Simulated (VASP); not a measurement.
OSZICAR of a VASP run on Mo:

OSZICAR:
```
...
DAV:   6    -0.102600951460E+03    0.10947E-02   -0.99172E-03  1748   0.507E-01    0.959E-02
DAV:   7    -0.102600912405E+03    0.39055E-04   -0.84082E-04  1712   0.137E-01    0.531E-02
DAV:   8    -0.102600888277E+03    0.24128E-04   -0.33617E-04  1648   0.954E-02    0.318E-02
DAV:   9    -0.102600881430E+03    0.68477E-05   -0.83198E-05  1404   0.447E-02
   4 F= -.10260088E+03 E0= -.10260219E+03  d E =-.611806E+00
       N       E                     dE             d eps       ncg     rms          rms(c)
DAV:   1    -0.102598905417E+03    0.19829E-02   -0.13187E+00  1384   0.599E+00    0.294E-01
DAV:   2    -0.102602908742E+03   -0.40033E-02   -0.41542E-02  1428   0.922E-01    0.162E-01
DAV:   3    -0.102603187929E+03   -0.27919E-03   -0.26828E-03  1788   0.233E-01    0.116E-01
DAV:   4    -0.102603232353E+03   -0.44424E-04   -0.38511E-03  1784   0.301E-01    0.116E-01
DAV:   5    -0.102602984389E+03    0.24796E-03   -0.12680E-03  1776   0.169E-01    0.429E-02
DAV:   6    -0.102602963300E+03    0.21089E-04   -0.23596E-04  1488   0.749E-02    0.163E-02
DAV:   7    -0.102602961191E+03    0.21089E-05   -0.26289E-05  1164   0.266E-02
   5 F= -.10260296E+03 E0= -.10260406E+03  d E =-.613886E+00
       N       E                     dE             d eps       ncg     rms          rms(c)
DAV:   1    -0.102366114641E+03    0.23685E+00   -0.11566E+02  1344   0.584E+01    0.209E+00
DAV:   2    -0.102778755654E+03   -0.41264E+00   -0.42830E+00  1568   0.101E+01    0.161E+00
DAV:   3    -0.102775802423E+03    0.29532E-02   -0.35674E-01  1832   0.337E+00    0.108E+00
DAV:   4    -0.102769219315E+03    0.65831E-02   -0.18572E-01  1748   0.193E+00    0.699E-01
DAV:   5    -0.102766069957E+03    0.31494E-02   -0.10947E-01  1808   0.166E+00    0.652E-01
DAV:   6    -0.102760694301E+03    0.53757E-02   -0.33784E-02  1740   0.867E-01    0.127E-01
DAV:   7    -0.102760766791E+03   -0.72490E-04   -0.18614E-03  1724   0.194E-01    0.550E-02
DAV:   8    -0.102760742847E+03    0.23944E-04   -0.45064E-04  1776   0.118E-01    0.379E-02
DAV:   9    -0.102760728624E+03    0.14223E-04   -0.14145E-04  1508   0.722E-02    0.143E-02
DAV:  10    -0.102760732020E+03   -0.33960E-05   -0.20314E-05  1064   0.235E-02
   6 F= -.10276073E+03 E0= -.10275829E+03  d E =-.157771E+00
       N       E                     dE             d eps       ncg     rms          rms(c)
DAV:   1    -0.102135550453E+03    0.62518E+00   -0.17817E+02  1344   0.727E+01    0.281E+00
DAV:   2    -0.102809289223E+03   -0.67374E+00   -0.69980E+00  1576   0.129E+01    0.211E+00
DAV:   3    -0.102803850915E+03    0.54383E-02   -0.62718E-01  1816   0.451E+00    0.143E+00
DAV:   4    -0.102786378656E+03    0.17472E-01   -0.31277E-01  1768   0.270E+00    0.884E-01
DAV:   5    -0.102779449783E+03    0.69289E-02   -0.15261E-01  1756   0.211E+00    0.786E-01
DAV:   6    -0.102773106646E+03    0.63431E-02   -0.41975E-02  1736   0.103E+00    0.161E-01
DAV:   7    -0.102773212776E+03   -0.10613E-03   -0.27186E-03  1788   0.244E-01    0.897E-02
DAV:   8    -0.102773135627E+03    0.77150E-04   -0.76607E-04  1712   0.157E-01    0.400E-02
DAV:   9    -0.102773127219E+03    0.84079E-05   -0.15792E-04  1744   0.714E-02    0.175E-02
DAV:  10    -0.102773132372E+03   -0.51533E-05   -0.52613E-05  1356   0.429E-02
   7 F= -.10277313E+03 E0= -.10277439E+03  d E =-.170171E+00
       N       E                     dE             d eps       ncg     rms          rms(c)
DAV:   1    -0.102665708106E+03    0.10742E+00   -0.42298E+01  1344   0.354E+01    0.121E+00
DAV:   2    -0.102805215262E+03   -0.13951E+00   -0.14491E+00  1592   0.596E+00    0.953E-01
DAV:   3    -0.102805033674E+03    0.18159E-03   -0.12855E-01  1804   0.188E+00    0.717E-01
DAV:   4    -0.102800483719E+03    0.45500E-02   -0.60458E-02  1764   0.128E+00    0.418E-01
DAV:   5    -0.102800946478E+03   -0.46276E-03   -0.33956E-02  1756   0.908E-01    0.414E-01
DAV:   6    -0.102798905912E+03    0.20406E-02   -0.12720E-02  1764   0.570E-01    0.839E-02
DAV:   7    -0.102798918984E+03   -0.13072E-04   -0.97595E-04  1804   0.153E-01    0.558E-02
DAV:   8    -0.102798880614E+03    0.38370E-04   -0.25115E-04  1708   0.931E-02    0.151E-02
DAV:   9    -0.102798880379E+03    0.23466E-06   -0.18633E-05  1020   0.275E-02
   8 F= -.10279888E+03 E0= -.10279779E+03  d E =-.195919E+00
       N       E                     dE             d eps       ncg     rms          rms(c)
DAV:   1    -0.102632153414E+03    0.16673E+00   -0.61210E+01  1344   0.395E+01    0.157E+00
DAV:   2    -0.102842925815E+03   -0.21077E+00   -0.21892E+00  1600   0.674E+00    0.123E+00
DAV:   3    -0.102844797872E+03   -0.18721E-02   -0.18542E-01  1784   0.236E+00    0.882E-01
DAV:   4    -0.102839986500E+03    0.48114E-02   -0.11534E-01  1764   0.169E+00    0.666E-01
DAV:   5    -0.102836207043E+03    0.37795E-02   -0.50217E-02  1728   0.116E+00    0.456E-01
DAV:   6    -0.102834292142E+03    0.19149E-02   -0.18944E-02  1728   0.681E-01    0.145E-01
DAV:   7    -0.102834068658E+03    0.22348E-03   -0.24379E-03  1792   0.245E-01    0.662E-02
DAV:   8    -0.102834020091E+03    0.48568E-04   -0.35798E-04  1696   0.108E-01    0.259E-02
DAV:   9    -0.102834025566E+03   -0.54758E-05   -0.66241E-05  1480   0.433E-02
   9 F= -.10283403E+03 E0= -.10283445E+03  d E =-.351452E-01
       N       E                     dE             d eps       ncg     rms          rms(c)
DAV:   1    -0.102826112367E+03    0.79077E-02   -0.46810E+00  1344   0.110E+01    0.430E-01
DAV:   2    -0.102841420111E+03   -0.15308E-01   -0.15427E-01  1616   0.182E+00    0.355E-01
DAV:   3    -0.102841073504E+03    0.34661E-03   -0.21422E-02  1808   0.785E-01    0.246E-01
DAV:   4    -0.102840121224E+03    0.95228E-03   -0.84225E-03  1776   0.482E-01    0.138E-01
DAV:   5    -0.102840072143E+03    0.49081E-04   -0.29599E-03  1748   0.262E-01    0.119E-01
DAV:   6    -0.102839928956E+03    0.14319E-03   -0.10028E-03  1720   0.160E-01    0.238E-02
DAV:   7    -0.102839928981E+03   -0.24556E-07   -0.60109E-05  1392   0.384E-02
  10 F= -.10283993E+03 E0= -.10283992E+03  d E =-.410486E-01
       N       E                     dE             d eps       ncg     rms          rms(c)
DAV:   1    -0.102833626278E+03    0.63027E-02   -0.35705E+00  1344   0.994E+00    0.291E-01
DAV:   2    -0.102844303293E+03   -0.10677E-01   -0.11154E-01  1552   0.152E+00    0.164E-01
DAV:   3    -0.102844572476E+03   -0.26918E-03   -0.37720E-03  1872   0.283E-01    0.121E-01
DAV:   4    -0.102844644694E+03   -0.72218E-04   -0.30157E-03  1780   0.290E-01    0.116E-01
DAV:   5    -0.102844501093E+03    0.14360E-03   -0.13029E-03  1760   0.177E-01    0.465E-02
DAV:   6    -0.102844477064E+03    0.24029E-04   -0.28183E-04  1700   0.825E-02    0.180E-02
DAV:   7    -0.102844474607E+03    0.24568E-05   -0.17273E-05  1048   0.250E-02
  11 F= -.10284447E+03 E0= -.10284388E+03  d E =-.454563E-02
       N       E                     dE             d eps       ncg     rms          rms(c)
DAV:   1    -0.102844008452E+03    0.46861E-03   -0.22201E-01  1368   0.247E+00    0.720E-02
DAV:   2    -0.102844653263E+03   -0.64481E-03   -0.68091E-03  1568   0.375E-01    0.404E-02
DAV:   3    -0.102844667032E+03   -0.13769E-04   -0.18740E-04  1732   0.540E-02    0.254E-02
DAV:   4    -0.102844684107E+03   -0.17075E-04   -0.12192E-04  1368   0.579E-02    0.324E-02
DAV:   5    -0.102844678657E+03    0.54495E-05   -0.87277E-05  1392   0.481E-02
  12 F= -.10284468E+03 E0= -.10284395E+03  d E =-.474968E-02
       N       E                     dE             d eps       ncg     rms          rms(c)
DAV:   1    -0.102843635329E+03    0.10488E-02   -0.65602E-01  1344   0.425E+00    0.161E-01
DAV:   2    -0.102845612881E+03   -0.19776E-02   -0.20281E-02  1352   0.687E-01    0.107E-01
DAV:   3    -0.102845736072E+03   -0.12319E-03   -0.22641E-03  1800   0.253E-01    0.102E-01
DAV:   4    -0.102845575231E+03    0.16084E-03   -0.12747E-03  1736   0.179E-01    0.491E-02
DAV:   5    -0.102845594029E+03   -0.18798E-04   -0.28843E-04  1720   0.972E-02    0.314E-02
DAV:   6    -0.102845577834E+03    0.16194E-04   -0.12045E-04  1440   0.638E-02    0.976E-03
DAV:   7    -0.102845576905E+03    0.92911E-06   -0.84256E-06   848   0.190E-02
  13 F= -.10284558E+03 E0= -.10284483E+03  d E =-.898248E-03
       N       E                     dE             d eps       ncg     rms          rms(c)
DAV:   1    -0.102844664430E+03    0.91340E-03   -0.37329E-01  1344   0.321E+00    0.121E-01
DAV:   2    -0.102845785849E+03   -0.11214E-02   -0.11509E-02  1368   0.517E-01    0.806E-02
DAV:   3    -0.102845852105E+03   -0.66256E-04   -0.12583E-03  1816   0.190E-01    0.759E-02
DAV:   4    -0.102845765679E+03    0.86426E-04   -0.70803E-04  1580   0.134E-01    0.371E-02
DAV:   5    -0.102845776913E+03   -0.11234E-04   -0.16777E-04  1464   0.737E-02    0.242E-02
DAV:   6    -0.102845767712E+03    0.92008E-05   -0.71609E-05  1404   0.493E-02
  14 F= -.10284577E+03 E0= -.10284500E+03  d E =-.108905E-02
       N       E                     dE             d eps       ncg     rms          rms(c)
DAV:   1    -0.102844342416E+03    0.14345E-02   -0.63133E-01  1344   0.425E+00    0.148E-01
DAV:   2    -0.102846357650E+03   -0.20152E-02   -0.19872E-02  1480   0.720E-01    0.115E-01
DAV:   3    -0.102846285459E+03    0.72192E-04   -0.28532E-03  1808   0.310E-01    0.862E-02
DAV:   4    -0.102846135764E+03    0.14969E-03   -0.95495E-04  1748   0.159E-01    0.371E-02
DAV:   5    -0.102846157046E+03   -0.21281E-04   -0.11476E-04  1588   0.597E-02    0.159E-02
DAV:   6    -0.102846156273E+03    0.77288E-06   -0.29338E-05  1144   0.303E-02
  15 F= -.10284616E+03 E0= -.10284545E+03  d E =-.388560E-03
```

Task: Which electronic solver shows in the log?

Result: It is blocked Davidson (ALGO = Normal, or the opening steps of other solvers). The INCAR had ALGO = Normal.

Task: Can the final energy be trusted as converged?

Result: Self-consistency was reached. It stopped with EDIFF = 1E-5, NELM = 100, NSW = 50 and EDIFFG = -0.03 after 15 ionic steps (PBE GGA, plane waves, VASP's PBE PAW potentials (set 64)).

The cell is a thin slab with vacuum, built from Mo (bcc): (111) face.
